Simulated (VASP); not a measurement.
Level of theory: PBE GGA, VASP's PBE PAW potentials (set 64) (plane waves; VASP 6.6.1).

VASP ran on this input.

INCAR:
```
SYSTEM  =  TlBr
PREC  =  Accurate; ENCUT  =  520; LREAL  =  F
LASPH  =  T
EDIFF  =  1E-6; NELM  =  100; ALGO  =  Normal
LMAXMIX  =  4
ISMEAR  =  0; SIGMA  =  0.05
GGA  =  PE
ISIF  =  2
LWAVE  =  F; LCHARG  =  F
```

File KPOINTS:
```
Automatic mesh
0
Gamma
6 6 6
0 0 0
```

**POSCAR**
```
TlBr
1.0
  4.0698000000   0.0000000000   0.0000000000
  0.0000000000   4.0698000000   0.0000000000
  0.0000000000   0.0000000000   4.0698000000
Tl Br
1 1
Cartesian
  0.0000000000   0.0000000000   0.0000000000
  2.0349000000   2.0349000000   2.0349000000
```

POTCAR, in this order: Tl Br (PBE.64 set). Program: vasp_std.

**Question.** What will the output report for the number of irreducible k-points (NKPTS), number of bands (NBANDS), largest plane-wave count, number of space-group operations, FFT grid (NGX, NGY, NGZ)?

**Answer.** 
```
Quantity                                       Value
--------------------------------------  ------------
number of irreducible k-points (NKPTS)            20
number of bands (NBANDS)                           9
largest plane-wave count                        1856
number of space-group operations                  48
FFT grid (NGX, NGY, NGZ)                30 × 30 × 30
```

The compound is TlBr in the CsCl type structure. The cell was not relaxed at this level. The run is one of a series of settings (ENCUT = 520, POTCAR Tl Br (PBE.64 set) against the base run), some of them coarse on purpose.
